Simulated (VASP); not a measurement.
Crystal: MgTi2.

```
CELL_PARAMETERS angstrom
4.74624 0.00000 0.00000
-2.37312 4.11037 0.00000
0.00000 0.00000 2.81445
ATOMIC_POSITIONS crystal
Mg 0.00000 0.00000 0.00000
Ti 0.33333 0.66667 0.50000
Ti 0.66667 0.33333 0.50000
```

The cell was built by a generator and needn't be a form met in nature.

```yaml
Program: VASP 6.6.1
Task: relaxation of cell and atoms
Functional: LDA
Potentials_or_basis: VASP PAW LDA potentials, release 64 (Mg, Ti_sv)
Cutoff: 600 eV
k_mesh: 7 × 7 × 9
Occupations: fermi-dirac, width 0.05 eV
Spin: no spin polarisation
```

At the start: pressure -6.4 GPa; volume 18.30 Å³/atom.

Question: How do energy, volume and symmetry change on relaxing?

Answer: Over 7 steps the energy falls by 31.1 meV/atom and the volume is 16.84 Å³/atom (-8.0 %); space group P6/mmm (No. 191, to 0.05 Å).

Step by step:
| step | energy change (eV) | largest force (eV/Å) | pressure (GPa) | volume (Å³) |
| --- | --- | --- | --- | --- |
| 1 | 0.0000 | 0.0001 | -6.41 | 54.91 |
| 2 | -0.0844 | 0.0001 | 2.34 | 49.29 |
| 3 | -0.0933 | 0.0001 | 0.03 | 50.52 |
| 4 | -0.0933 | 0.0001 | -0.13 | 50.61 |
| 5 | -0.0933 | 0.0001 | -0.13 | 50.61 |
| 6 | -0.0934 | 0.0001 | -0.13 | 50.60 |
| 7 | -0.0934 | 0.0000 | 0.02 | 50.51 |

Final structure:
```
Mg Ti
1.0
     4.61093   -0.00001    0.00000
    -2.30547    3.99318    0.00000
     0.00000    0.00000    2.74341
Mg Ti
1 2
Cartesian
  0.0000 0.0000 2.7434
  0.0000 2.6621 1.3717
  2.3055 1.3311 1.3717
```

Time and hardware: the LDA cell relaxation behind this (3 atoms in its input) took 3.7 min of wall time on one MPI rank of Intel Xeon Platinum 8559C (Emerald Rapids). Command: `mpirun -np 1 vasp_std > vasp.out`. The host was shared with other jobs.
